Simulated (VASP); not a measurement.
**Sr3ZnIrO6 with LDA: from relaxation to properties**

Wanted: the relaxed cell of Sr3ZnIrO6 and its properties. The steps: relaxing cell and atoms (LDA), second relaxation, density, ELF and potential (LDA), band structure (LDA), total and projected DOS (LDA), field gradients at the nuclei (LDA) and total energy, forces and stress (LDA), changed input. The start is a computed cell from the Materials Project.

Method: LDA, no spin polarisation; plane waves and PAW (Sr_sv, Zn, Ir, O), in VASP 6.6.1.

### Step 1. The starting structure

Before any relaxation, the start is as follows. Symmetry: R-3c, No. 167, trigonal system. The conventional cell has a = 9.686 Å, b = 9.686 Å, c = 11.420 Å, α = 90.00°, β = 90.00°, γ = 120.00°. Sr has 8 O at 2.49 to 2.74 Å nearest. Zn has 6 O at 2.23 Å nearest. Nearest to Ir lie 6 O at 2.04 Å. Nearest to O lie 1 Ir at 2.04 Å and 1 Zn at 2.23 Å and 4 Sr at 2.49 to 2.74 Å. Farther neighbours and most contacts between anions are not listed.

### Step 2. Relaxing cell and atoms (LDA)

The start need not lie at this functional's minimum. ISIF = 3 frees volume, shape and positions, and EDIFFG sets the threshold on forces and stress at which the search stops. LDA, the lowest rung, knows the local density alone.

File INCAR:

```
SYSTEM = Sr3ZnIrO6
PREC = Accurate
ENCUT = 520
EDIFF = 1E-06
NELM = 100
ISMEAR = 0
SIGMA = 0.05
LREAL = Auto
ALGO = Fast
GGA = CA
NBANDS = 109
LASPH = .TRUE.
LORBIT = 11
LWAVE = .FALSE.
LCHARG = .FALSE.
KPAR = 8
IBRION = 2
NSW = 60
ISIF = 3
EDIFFG = -0.01
```

File POSCAR:

```
Sr3ZnIrO6
1.0
    4.8429822607      2.7960971119      3.8065914238
   -4.8429822607      2.7960971119      3.8065914238
    0.0000000000     -5.5921942238      3.8065914238
Sr Zn Ir O
6 2 2 12
Direct
    0.6122950000      0.8877050000      0.2500000000
    0.2500000000      0.6122950000      0.8877050000
    0.8877050000      0.2500000000      0.6122950000
    0.3877050000      0.1122950000      0.7500000000
    0.7500000000      0.3877050000      0.1122950000
    0.1122950000      0.7500000000      0.3877050000
    0.7500000000      0.7500000000      0.7500000000
    0.2500000000      0.2500000000      0.2500000000
    0.5000000000      0.5000000000      0.5000000000
    0.0000000000      0.0000000000      0.0000000000
    0.2846770000      0.9595730000      0.0941550000
    0.0941550000      0.2846770000      0.9595730000
    0.9595730000      0.0941550000      0.2846770000
    0.5404270000      0.2153230000      0.4058450000
    0.4058450000      0.5404270000      0.2153230000
    0.2153230000      0.4058450000      0.5404270000
    0.7153230000      0.0404270000      0.9058450000
    0.9058450000      0.7153230000      0.0404270000
    0.0404270000      0.9058450000      0.7153230000
    0.4595730000      0.7846770000      0.5941550000
    0.7846770000      0.5941550000      0.4595730000
    0.5941550000      0.4595730000      0.7846770000
```

File KPOINTS:

```
Automatic mesh
0
Gamma
4 4 4
0 0 0
```

The projector-augmented-wave data sets are Sr_sv, Zn, Ir and O (LDA family, release 64).

On the command line:

```bash
> mpirun -np 8 vasp_std
```

The log of the run:

```text
[banner, memory and clock lines left out]
running    8 mpi-ranks, on    1 nodes
 distrk:  each k-point on    1 cores,    8 groups
 distr:  one band on    1 cores,    1 groups

 POSCAR found type information on POSCAR SrZnIrO
 POSCAR found :  4 types and      22 ions
|                                                                             |
|           W    W    AA    RRRRR   N    N  II  N    N   GGGG   !!!           |
|           W    W   A  A   R    R  NN   N  II  NN   N  G    G  !!!           |
|           W    W  A    A  R    R  N N  N  II  N N  N  G       !!!           |
|           W WW W  AAAAAA  RRRRR   N  N N  II  N  N N  G  GGG   !            |
|           WW  WW  A    A  R   R   N   NN  II  N   NN  G    G                |
|           W    W  A    A  R    R  N    N  II  N    N   GGGG   !!!           |
|                                                                             |
|     For optimal performance we recommend to set                             |
|       NCORE = 2 up to number-of-cores-per-socket                            |
|     NCORE specifies how many cores store one orbital (NPAR=cpu/NCORE).      |
|     This setting can greatly improve the performance of VASP for DFT.       |
|     The default, NCORE=1 might be grossly inefficient on modern             |
|     multi-core architectures or massively parallel machines. Do your        |
|     Unfortunately you need to use the default for GW and RPA                |
|     calculations (for HF NCORE is supported but not extensively tested      |
|     yet).                                                                   |
|                                                                             |

 LDA part: xc-table for (Slater(with rela. corr.)+CA(PZ))
 , standard interpolation
 POSCAR, INCAR and KPOINTS ok, starting setup
 FFT: planning ... GRIDC
 FFT: planning ... GRID_SOFT
 FFT: planning ... GRID
 WAVECAR not read
 entering main loop
       N       E                     dE             d eps       ncg     rms          rms(c)
DAV:   1     0.205870648957E+04    0.20587E+04   -0.80475E+04  2834   0.170E+03
DAV:   2     0.182093395411E+03   -0.18766E+04   -0.17739E+04  2834   0.482E+02
DAV:   3    -0.148332737526E+03   -0.33043E+03   -0.31721E+03  3363   0.195E+02
DAV:   4    -0.174473197944E+03   -0.26140E+02   -0.25787E+02  3548   0.585E+01
DAV:   5    -0.176396770329E+03   -0.19236E+01   -0.19178E+01  5140   0.123E+01    0.635E+01
RMM:   6    -0.153701142350E+03    0.22696E+02   -0.13314E+02  2961   0.307E+01    0.500E+01
RMM:   7    -0.151106291877E+03    0.25949E+01   -0.16361E+01  2991   0.161E+01    0.248E+01
RMM:   8    -0.151090907517E+03    0.15384E-01   -0.60240E+00  3895   0.557E+00    0.989E+00
RMM:   9    -0.151120848994E+03   -0.29941E-01   -0.10208E+00  4070   0.254E+00    0.150E+00
RMM:  10    -0.151137545440E+03   -0.16696E-01   -0.40096E-01  4487   0.134E+00    0.955E-01
RMM:  11    -0.151146025907E+03   -0.84805E-02   -0.14178E-01  4833   0.724E-01    0.325E-01
RMM:  12    -0.151153563180E+03   -0.75373E-02   -0.78138E-02  4928   0.458E-01    0.182E-01
RMM:  13    -0.151156829878E+03   -0.32667E-02   -0.32664E-02  4948   0.320E-01    0.918E-02
RMM:  14    -0.151158603117E+03   -0.17732E-02   -0.19059E-02  4983   0.248E-01    0.321E-02
RMM:  15    -0.151159622609E+03   -0.10195E-02   -0.10623E-02  5111   0.189E-01    0.402E-02
RMM:  16    -0.151160307272E+03   -0.68466E-03   -0.71237E-03  5057   0.146E-01    0.293E-02
RMM:  17    -0.151160657134E+03   -0.34986E-03   -0.36799E-03  5095   0.117E-01    0.250E-02
WARNING in EDDRMM: call to ZHEGV failed, returncode =   6  3     62
RMM:  18    -0.151160908036E+03   -0.25090E-03   -0.26035E-03  4953   0.913E-02    0.161E-02
RMM:  19    -0.151161037921E+03   -0.12988E-03   -0.13760E-03  4981   0.742E-02    0.125E-02
RMM:  20    -0.151161128423E+03   -0.90503E-04   -0.93786E-04  4940   0.597E-02    0.937E-03
RMM:  21    -0.151161182464E+03   -0.54041E-04   -0.56486E-04  4783   0.495E-02    0.113E-02
RMM:  22    -0.151161219127E+03   -0.36663E-04   -0.38491E-04  4738   0.400E-02    0.876E-03
WARNING in EDDRMM: call to ZHEGV failed, returncode =   8  4     72
RMM:  23    -0.151161242331E+03   -0.23204E-04   -0.24374E-04  4671   0.334E-02    0.113E-02
WARNING in EDDRMM: call to ZHEGV failed, returncode =   6  3     72
RMM:  24    -0.151161258567E+03   -0.16236E-04   -0.16754E-04  4574   0.277E-02    0.130E-02
WARNING in EDDRMM: call to ZHEGV failed, returncode =   8  4     51
RMM:  25    -0.151161268315E+03   -0.97483E-05   -0.10967E-04  4439   0.236E-02    0.107E-02
RMM:  26    -0.151161275638E+03   -0.73233E-05   -0.78266E-05  4256   0.200E-02    0.102E-02
WARNING in EDDRMM: call to ZHEGV failed, returncode =   8  4     62
WARNING in EDDRMM: call to ZHEGV failed, returncode =   6  3     56
RMM:  27    -0.151161280393E+03   -0.47543E-05   -0.53899E-05  4080   0.173E-02    0.899E-03
WARNING in EDDRMM: call to ZHEGV failed, returncode =   6  3     56
RMM:  28    -0.151161283999E+03   -0.36064E-05   -0.39616E-05  3851   0.150E-02    0.856E-03
RMM:  29    -0.151161286659E+03   -0.26597E-05   -0.28690E-05  3720   0.131E-02    0.874E-03
RMM:  30    -0.151161288712E+03   -0.20536E-05   -0.22258E-05  3482   0.115E-02    0.896E-03
RMM:  31    -0.151161290054E+03   -0.13415E-05   -0.16131E-05  3300   0.103E-02    0.779E-03
WARNING in EDDRMM: call to ZHEGV failed, returncode =   8  4     78
RMM:  32    -0.151161291190E+03   -0.11357E-05   -0.12906E-05  3112   0.908E-03    0.733E-03
RMM:  33    -0.151161291955E+03   -0.76583E-06   -0.97051E-06  2935   0.814E-03
   1 F= -.15116129E+03 E0= -.15114914E+03  d E =-.151161E+03
 curvature:   0.00 expect dE= 0.000E+00 dE for cont linesearch  0.000E+00
 trial: gam= 0.00000 g(F)=  0.112E+00 g(S)=  0.243E+01 ort = 0.000E+00 (trialstep = 0.100E+01)
 search vector abs. value=  0.254E+01
 bond charge predicted
       N       E                     dE             d eps       ncg     rms          rms(c)
DAV:   1    -0.172488400172E+03   -0.21327E+02   -0.49305E+02  3840   0.121E+02    0.636E+01
RMM:   2    -0.153013768338E+03    0.19475E+02   -0.81884E+01  2877   0.394E+01    0.244E+01
RMM:   3    -0.151261065924E+03    0.17527E+01   -0.23681E+01  2924   0.187E+01    0.112E+01
RMM:   4    -0.151148538136E+03    0.11253E+00   -0.59525E+00  3304   0.919E+00    0.912E+00
RMM:   5    -0.151082567688E+03    0.65970E-01   -0.17502E+00  3260   0.439E+00    0.249E+00
RMM:   6    -0.151087394125E+03   -0.48264E-02   -0.41996E-01  4386   0.192E+00    0.233E+00
RMM:   7    -0.151137958471E+03   -0.50564E-01   -0.38798E-01  4092   0.170E+00    0.219E+00
RMM:   8    -0.151112056667E+03    0.25902E-01   -0.12926E-01  4173   0.112E+00    0.805E-01
RMM:   9    -0.151116854232E+03   -0.47976E-02   -0.43608E-02  4964   0.593E-01    0.494E-01
RMM:  10    -0.151117767742E+03   -0.91351E-03   -0.23108E-02  4902   0.413E-01    0.912E-02
RMM:  11    -0.151119347539E+03   -0.15798E-02   -0.15296E-02  5003   0.285E-01    0.110E-01
RMM:  12    -0.151120286175E+03   -0.93864E-03   -0.80487E-03  5087   0.223E-01    0.530E-02
RMM:  13    -0.151121019902E+03   -0.73373E-03   -0.61601E-03  4941   0.182E-01    0.114E-01
RMM:  14    -0.151121416378E+03   -0.39648E-03   -0.37370E-03  4867   0.147E-01    0.919E-02
RMM:  15    -0.151121671150E+03   -0.25477E-03   -0.26064E-03  4973   0.122E-01    0.903E-02
RMM:  16    -0.151121873158E+03   -0.20201E-03   -0.18743E-03  5011   0.101E-01    0.758E-02
RMM:  17    -0.151122031795E+03   -0.15864E-03   -0.13667E-03  4783   0.852E-02    0.876E-02
RMM:  18    -0.151122145918E+03   -0.11412E-03   -0.10235E-03  4770   0.725E-02    0.748E-02
RMM:  19    -0.151122231829E+03   -0.85910E-04   -0.77387E-04  4701   0.625E-02    0.793E-02
RMM:  20    -0.151122289592E+03   -0.57763E-04   -0.59437E-04  4945   0.555E-02    0.714E-02
WARNING in EDDRMM: call to ZHEGV failed, returncode =   8  4     39
WARNING in EDDRMM: call to ZHEGV failed, returncode =   6  3     42
WARNING in EDDRMM: call to ZHEGV failed, returncode =   6  3     67
RMM:  21    -0.151122339394E+03   -0.49803E-04   -0.46758E-04  4513   0.471E-02    0.727E-02
RMM:  22    -0.151122379202E+03   -0.39807E-04   -0.35697E-04  4152   0.407E-02    0.679E-02
RMM:  23    -0.151122411106E+03   -0.31904E-04   -0.28886E-04  3823   0.359E-02    0.693E-02
RMM:  24    -0.151122437370E+03   -0.26265E-04   -0.22590E-04  3557   0.315E-02    0.689E-02
RMM:  25    -0.151122457040E+03   -0.19670E-04   -0.18582E-04  3474   0.284E-02    0.672E-02
WARNING in EDDRMM: call to ZHEGV failed, returncode =   6  3     70
RMM:  26    -0.151122474160E+03   -0.17120E-04   -0.14795E-04  3189   0.252E-02    0.703E-02
RMM:  27    -0.151122487685E+03   -0.13526E-04   -0.12190E-04  3082   0.223E-02    0.743E-02
RMM:  28    -0.151122497526E+03   -0.98404E-05   -0.97752E-05  3011   0.203E-02    0.668E-02
WARNING in EDDRMM: call to ZHEGV failed, returncode =   6  3     76
RMM:  29    -0.151122506621E+03   -0.90947E-05   -0.81696E-05  2886   0.181E-02    0.685E-02
RMM:  30    -0.151122512565E+03   -0.59445E-05   -0.65761E-05  2892   0.174E-02    0.588E-02
RMM:  31    -0.151122518687E+03   -0.61222E-05   -0.56167E-05  2726   0.150E-02    0.610E-02
RMM:  32    -0.151122523296E+03   -0.46084E-05   -0.45291E-05  2702   0.135E-02    0.624E-02
RMM:  33    -0.151122526408E+03   -0.31127E-05   -0.38765E-05  2644   0.131E-02    0.551E-02
RMM:  34    -0.151122526887E+03   -0.47817E-06   -0.34294E-05  3213   0.169E-02    0.171E-02
RMM:  35    -0.151122529383E+03   -0.24960E-05   -0.28117E-05  2529   0.118E-02    0.110E-02
RMM:  36    -0.151122531638E+03   -0.22551E-05   -0.22071E-05  2426   0.985E-03    0.660E-03
RMM:  37    -0.151122533553E+03   -0.19154E-05   -0.19087E-05  2373   0.916E-03    0.422E-03
RMM:  38    -0.151122535155E+03   -0.16018E-05   -0.15503E-05  2308   0.821E-03    0.398E-03
RMM:  39    -0.151122536564E+03   -0.14087E-05   -0.13570E-05  2097   0.719E-03    0.371E-03
RMM:  40    -0.151122537715E+03   -0.11516E-05   -0.11048E-05  2173   0.636E-03    0.514E-03
RMM:  41    -0.151122538691E+03   -0.97544E-06   -0.95052E-06  1842   0.564E-03
   2 F= -.15112254E+03 E0= -.15111258E+03  d E =0.387533E-01
[...]
WARNING in EDDRMM: call to ZHEGV failed, returncode =   8  4     64
WARNING in EDDRMM: call to ZHEGV failed, returncode =   8  4     53
[...]
WARNING in EDDRMM: call to ZHEGV failed, returncode =   6  3     82
[...]
WARNING in EDDRMM: call to ZHEGV failed, returncode =   8  4     39
[...]
WARNING in EDDRMM: call to ZHEGV failed, returncode =   8  4     76
[... from here on, the cycles between the ionic steps are left out ...]
   3 F= -.15184262E+03 E0= -.15183174E+03  d E =-.681324E+00
   4 F= -.15184267E+03 E0= -.15183182E+03  d E =-.681381E+00
[...]
WARNING in EDDRMM: call to ZHEGV failed, returncode =   6  3     66
[...]
WARNING in EDDRMM: call to ZHEGV failed, returncode =   8  4     71
   5 F= -.15190161E+03 E0= -.15189091E+03  d E =-.589352E-01
[...]
WARNING in EDDRMM: call to ZHEGV failed, returncode =   8  4     41
   6 F= -.15190274E+03 E0= -.15189207E+03  d E =-.600705E-01
   7 F= -.15190260E+03 E0= -.15189194E+03  d E =-.599288E-01
   8 F= -.15190439E+03 E0= -.15189371E+03  d E =-.179278E-02
[...]
WARNING in EDDRMM: call to ZHEGV failed, returncode =   6  3     67
WARNING in EDDRMM: call to ZHEGV failed, returncode =   8  4     68
[...]
WARNING in EDDRMM: call to ZHEGV failed, returncode =   6  3     38
[...]
WARNING in EDDRMM: call to ZHEGV failed, returncode =   6  3     40
   9 F= -.15190501E+03 E0= -.15189429E+03  d E =-.240354E-02
  10 F= -.15190523E+03 E0= -.15189452E+03  d E =-.262388E-02
  11 F= -.15190598E+03 E0= -.15189531E+03  d E =-.758131E-03
  12 F= -.15190599E+03 E0= -.15189532E+03  d E =-.765123E-03
  13 F= -.15190615E+03 E0= -.15189549E+03  d E =-.159308E-03
 trial-energy change:   -0.000159  1 .order   -0.000176   -0.000217   -0.000135
 step:   1.5907(harm=  1.5907)  dis= 0.00120  next Energy=  -151.906278 (dE=-0.287E-03)
 bond charge predicted
       N       E                     dE             d eps       ncg     rms          rms(c)
DAV:   1    -0.151906617451E+03   -0.46739E-03   -0.66605E-02  2884   0.911E-01    0.163E-01
RMM:   2    -0.151906439132E+03    0.17832E-03   -0.15562E-03  2842   0.164E-01    0.885E-02
RMM:   3    -0.151906374007E+03    0.65125E-04   -0.33736E-04  3106   0.701E-02    0.430E-02
RMM:   4    -0.151906354445E+03    0.19562E-04   -0.89962E-05  3522   0.328E-02    0.159E-02
RMM:   5    -0.151906354920E+03   -0.47443E-06   -0.20962E-05  4151   0.148E-02    0.662E-03
RMM:   6    -0.151906355350E+03   -0.43030E-06   -0.67315E-06  2931   0.687E-03
  14 F= -.15190636E+03 E0= -.15189572E+03  d E =-.364357E-03
 curvature:  -0.96 expect dE=-0.150E-04 dE for cont linesearch -0.798E-06
 trial: gam= 0.06558 g(F)=  0.359E-05 g(S)=  0.120E-04 ort =-0.190E-04 (trialstep = 0.800E+00)
 search vector abs. value=  0.150E-04
 reached required accuracy - stopping structural energy minimisation
```

Wall time 15 min (8 MPI ranks of Intel Xeon 6975P-C (Granite Rapids), shared host); peak memory 4.1 GiB.

Lines that name or quote the potential files are left out of all logs, and their timing lines are given in words.

(Part 1 of 8 ends here.)

[Lines on the potential files, build, host, timing and source positions are cut from VASP's logs without a mark.]

[Logs are printed without paths, hosts, clocks, repeated set-up lines and the standing remarks that a program may print on its own settings, such as how far it seeks lower states.]

[Hosts, paths, dates, database ids (printed as entryN), source tags and the programs' standing remarks are cut or masked in the printed files.]

[A measured line is paired with the nearest computed mode of its activity, which favours agreement.]

[In band tables of VASP the shares of atoms and orbitals are scaled to a sum of 1 inside the atoms' spheres.]
